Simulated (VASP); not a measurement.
These are PBEsol GGA, VASP's PBE PAW potentials (set 64) (plane waves; VASP 6.6.1) values and carry that method's errors.

A VASP calculation is set up with these files.

**KPOINTS**
```
Automatic
0
Gamma
7 7 7
```

INCAR:
```
ALGO = Normal
CSHIFT = 0.1
EDIFF = 1E-7
ENCUT = 400
GGA = PS
ISMEAR = 0
LASPH = .TRUE.
LCHARG = .FALSE.
LOPTICS = .TRUE.
LREAL = .FALSE.
LWAVE = .FALSE.
NBANDS = 60
NEDOS = 1001
NELM = 100
PREC = Accurate
SIGMA = 0.01
SYSTEM = SiS2
```

File POSCAR:
```
SiS2
1
   -2.7611789288     2.7611789288     4.2738852279
    2.7611789288    -2.7611789288     4.2738852279
    2.7611789288     2.7611789288    -4.2738852279
Si S
2 4
Direct
  0.7500000000   0.2500000000   0.5000000000
  1.0000000000   1.0000000000   1.0000000000
  0.0990796843   0.1250000000   0.4740796843
  0.8750000000   0.3490796843   0.9740796843
  0.6509203157   0.6250000000   0.5259203157
  0.3750000000   0.9009203157   0.0259203157
```

POTCAR, in this order: Si S (PBE.64 set). Program: vasp_std.

What VASP printed:

File OUTCAR:
```
 ion  position               nearest neighbor table
   1  0.750  0.250  0.500-   3 2.14   4 2.14   5 2.14   6 2.14
   2  0.000  0.000  0.000-   3 2.14   4 2.14   5 2.14   6 2.14
   3  0.099  0.125  0.474-   1 2.14   2 2.14
   4  0.875  0.349  0.974-   1 2.14   2 2.14
   5  0.651  0.625  0.526-   1 2.14   2 2.14
   6  0.375  0.901  0.026-   1 2.14   2 2.14
  LATTYP: Found a body centered tetragonal cell.
 ALAT       =     5.5223578576
 C/A-ratio  =     1.5478479802
 Subroutine PRICEL returns:
 Original cell was already a primitive cell.
 Subroutine GETGRP returns: Found  8 space group operations
The static configuration has the point symmetry S_4 .
 The point group associated with its full space group is D_2d.
The dynamic configuration has the point symmetry S_4 .
 Subroutine INISYM returns: Found  8 space group operations
 Subroutine IBZKPT returns following result:
 Found     40 irreducible k-points:

 Following reciprocal coordinates:
            Coordinates               Weight
  0.000000  0.000000  0.000000      1.000000
  0.142857  0.000000  0.000000      8.000000
  0.285714  0.000000  0.000000      8.000000
  0.428571 -0.000000  0.000000      8.000000
  0.142857  0.142857  0.000000      8.000000
  0.285714  0.142857  0.000000     16.000000
  0.428571  0.142857  0.000000     16.000000
 -0.428571  0.142857  0.000000     16.000000
 -0.285714  0.142857 -0.000000     16.000000
 -0.142857  0.142857  0.000000      4.000000
  0.285714  0.285714  0.000000      8.000000
  0.428571  0.285714  0.000000     16.000000
 -0.428571  0.285714 -0.000000     16.000000
 -0.285714  0.285714  0.000000      4.000000
  0.428571  0.428571  0.000000      8.000000
 -0.428571  0.428571  0.000000      4.000000
  0.142857  0.142857  0.142857      8.000000
  0.285714  0.142857  0.142857     16.000000
 -0.142857  0.142857  0.142857      4.000000
  0.285714  0.285714  0.142857      8.000000
  0.428571  0.285714  0.142857      8.000000
 -0.285714  0.285714  0.142857      8.000000
 -0.142857  0.285714  0.142857      8.000000
 -0.428571  0.428571  0.142857      8.000000
 -0.285714  0.428571  0.142857     16.000000
 -0.142857  0.428571  0.142857      8.000000
 -0.428571 -0.428571  0.142857      8.000000
 -0.285714 -0.428571  0.142857     16.000000
 -0.142857 -0.428571  0.142857      8.000000
 -0.285714 -0.285714  0.142857      8.000000
 -0.142857 -0.285714  0.142857      8.000000
 -0.142857 -0.142857  0.142857      2.000000
 -0.285714  0.285714  0.285714      4.000000
 -0.428571  0.428571  0.285714      8.000000
 -0.285714  0.428571  0.285714      8.000000
 -0.428571 -0.428571  0.285714      8.000000
 -0.285714 -0.428571  0.285714      8.000000
 -0.285714 -0.285714  0.285714      2.000000
 -0.428571  0.428571  0.428571      4.000000
 -0.428571 -0.428571  0.428571      2.000000
   k-points           NKPTS =     40   k-points in BZ     NKDIM =     40   number of bands    NBANDS=     60
   number of dos      NEDOS =   1001   number of ions     NIONS =      6
   total plane-waves  NPLWV =  64000
   dimension x,y,z NGX =    40 NGY =   40 NGZ =   40
   dimension x,y,z NGXF=    80 NGYF=   80 NGZF=   80
   ions per type =               2   4
   PREC   = accura    normal or accurate (medium, high low for compatibility)
   ISTART =      0    job   : 0-new  1-cont  2-samecut
   ICHARG =      2    charge: 1-file 2-atom 10-const
   ISPIN  =      1    spin polarized calculation?
   LNONCOLLINEAR =      F non collinear calculations
   LSORBIT =      F    spin-orbit coupling
   INIWAV =      1    electr: 0-lowe 1-rand  2-diag
...
```

### OSZICAR
```
       N       E                     dE             d eps       ncg     rms          rms(c)
DAV:   1     0.101698879952E+03    0.10170E+03   -0.95344E+03  4800   0.360E+02
DAV:   2    -0.271029583823E+02   -0.12880E+03   -0.12081E+03  5956   0.998E+01
DAV:   3    -0.336391689382E+02   -0.65362E+01   -0.64387E+01  5944   0.209E+01
DAV:   4    -0.336991338019E+02   -0.59965E-01   -0.59944E-01  5824   0.221E+00
DAV:   5    -0.336998564785E+02   -0.72268E-03   -0.72265E-03  5892   0.243E-01    0.168E+01
DAV:   6    -0.330650878838E+02    0.63477E+00   -0.25291E-01  5616   0.161E+00    0.107E+01
DAV:   7    -0.329634623289E+02    0.10163E+00   -0.27425E-01  5840   0.140E+00    0.203E+00
DAV:   8    -0.329547320057E+02    0.87303E-02   -0.35847E-02  5460   0.528E-01    0.105E+00
DAV:   9    -0.329548953793E+02   -0.16337E-03   -0.36959E-03  5792   0.164E-01    0.345E-01
DAV:  10    -0.329547515713E+02    0.14381E-03   -0.41710E-04  5640   0.556E-02    0.252E-01
DAV:  11    -0.329547921554E+02   -0.40584E-04   -0.96384E-05  5488   0.277E-02    0.393E-02
DAV:  12    -0.329547906453E+02    0.15102E-05   -0.23168E-06  5904   0.493E-03    0.203E-02
DAV:  13    -0.329547911876E+02   -0.54234E-06   -0.13379E-06  5496   0.312E-03    0.840E-03
DAV:  14    -0.329547912409E+02   -0.53264E-07   -0.13775E-07  5592   0.100E-03
   1 F= -.32954791E+02 E0= -.32954791E+02  d E =-.245605E-25
 imaginary and real dielectric function
```

File OUTCAR:
```
------------------------ aborting loop because EDIFF is reached ----------------------------------------
  FORCE on cell =-STRESS in cart. coord.  units (eV):
  Direction    XX          YY          ZZ          XY          YZ          ZX
  --------------------------------------------------------------------------------------
  Total       -0.0029797     -0.0029797      0.1093309      0.0000000      0.0000000      0.0000000
  in kB       -0.0366273     -0.0366273      1.3439457      0.0000000      0.0000000      0.0000000
  external PRESSURE =       0.4235637 kB  Pullay stress =       0.0000000 kB
  volume of cell :      130.34
      direct lattice vectors                 reciprocal lattice vectors
    -2.761178929  2.761178929  4.273885228     0.000000000  0.181082071  0.116989571
     2.761178929 -2.761178929  4.273885228     0.181082071  0.000000000  0.116989571
     2.761178929  2.761178929 -4.273885228     0.181082071  0.181082071  0.000000000
 POSITION                                       TOTAL-FORCE (eV/Angst)
 -----------------------------------------------------------------------------------
     -0.00000      2.76118      2.13694         0.000000      0.000000     -0.000000
      0.00000      0.00000      0.00000         0.000000      0.000000      0.000000
      1.38059      1.23745     -1.06847         0.000000      0.011096     -0.000000
      1.23745      4.14177      1.06847         0.011096      0.000000     -0.000000
      1.38059      1.52373      3.20541         0.000000     -0.011096     -0.000000
      1.52373     -1.38059      5.34236        -0.011096      0.000000     -0.000000
 -----------------------------------------------------------------------------------
    total drift:                               -0.000000     -0.000000     -0.000000
  FREE ENERGIE OF THE ION-ELECTRON SYSTEM (eV)
  ---------------------------------------------------
  free  energy   TOTEN  =       -32.9547912409 eV

  energy  without entropy=      -32.9547912409  energy(sigma->0) =      -32.95479124

 plasma frequency squared (from intraband transitions) (eV^2)
  --------------------------------------------------------------------------------------
       0.000       0.000      -0.000
       0.000       0.000       0.000
      -0.000       0.000       0.000

 plasma frequency squared (from interband transitions, int dw w eps(2)(w)) (eV^2)
  --------------------------------------------------------------------------------------
     289.522       0.000       0.000       0.000      -0.000      -0.000
       0.000      -0.000     289.522       0.000       0.000       0.000
      -0.000       0.000       0.000      -0.000     288.080       0.000
```
(Selected blocks of OUTCAR.)

The structure comes from a computed database's SiS2 entry (I-42d); how it stands against other phases isn't given here. It was relaxed first.
